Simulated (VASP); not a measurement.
Enthalpies of CdS started in several structure types, each of which keeps its space group, in meV/atom over the wurtzite form. All values below come from PBEsol GGA, VASP's PBE PAW potentials (set 64) (plane waves; VASP).

| P (GPa) | zinc blende | rock salt | wurtzite | NiAs type |
|---|---|---|---|---|
| 0 | 1 | 84 | 0 | 129 |
| 5 | 1 | -63 | 0 | -8 |
| 10 | 1 | -194 | 0 | -130 |
| 20 | 1 | -425 | 0 | -345 |
| 30 | 15 | -616 | 0 | -522 |
| 45 | 82 | -821 | 0 | -712 |

### Question
Which of these forms is stable at each pressure?

### Answer
The wurtzite form is lowest at zero pressure; rock salt takes over from wurtzite near 3 GPa (by linear interpolation, static lattice, among these forms alone).

Structures that changed their space group on the way, and pressures that one of them lacks, are left out. A kept space group doesn't mean a kept structure: zinc blende's rise over wurtzite at 30 and 45 GPa shows that the cell started as wurtzite has become denser than zinc blende, which points to a distortion away from true wurtzite. The wurtzite column there, and the differences taken from it, shouldn't be read as those of ordinary wurtzite.
